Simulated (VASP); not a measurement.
MnSb (NiAs type) is relaxed at rising pressure, each step from the one before. Symmetry mostly holds the structure type, and other phases were not tried. The mesh follows the cell, and a change of mesh leaves a small step in the series.

Data:

```yaml
crystal:
  lattice:
    - [2.04503, -3.54209, 0.00000]
    - [2.04503, 3.54209, 0.00000]
    - [0.00000, 0.00000, 5.59982]
  atoms:
    - { symbol: Mn, position: [0.00000, 0.00000, 0.50000], spin: 3.2 }
    - { symbol: Mn, position: [0.00000, 0.00000, 0.00000], spin: 3.2 }
    - { symbol: Sb, position: [0.33333, 0.66667, 0.25000], spin: -0.1 }
    - { symbol: Sb, position: [0.66667, 0.33333, 0.75000], spin: -0.1 }
```

All values below come from PBE GGA, VASP's PBE PAW potentials (set 64) (plane waves; VASP). Numerical set-up: 500 eV cut-off, 9×9×6 Γ-centred mesh, first-order Methfessel-Paxton smearing of 0.10 eV, potentials Mn_pv Sb.

Unless said otherwise, spin-orbit coupling is left out, though it shifts the bands of the heavy elements here.

Energy and stress use the plane-wave basis of the starting cell.

```csv
P (GPa),V (Å³/atom),H − H(0) (eV/atom),space group,gap on the mesh (eV),k-mesh
0,20.28,0.000,P6_3/mmc,0.00,9×9×6
5,18.89,0.613,P6_3/mmc,0.00,9×9×6
10,17.82,1.182,P6_3/mmc,0.00,9×9×6
20,16.50,2.247,P6_3/mmc,0.00,9×9×6
30,15.54,3.246,P6_3/mmc,0.00,9×9×6
45,14.34,4.596,P6_3/mmc,0.00,10×10×7
```

Between 30 and 45 GPa the cell changes shape abruptly: c falls from 5.11 to 4.56 Å while a grows, in the same space group. The last row is therefore on another branch than the rows before it, and shouldn't be joined to them by one smooth equation of state.

Pressures at which the relaxation failed are left out.

The compound is MnSb in the NiAs type structure. The spin order is the one that the start imposed; others were not tried in this run.
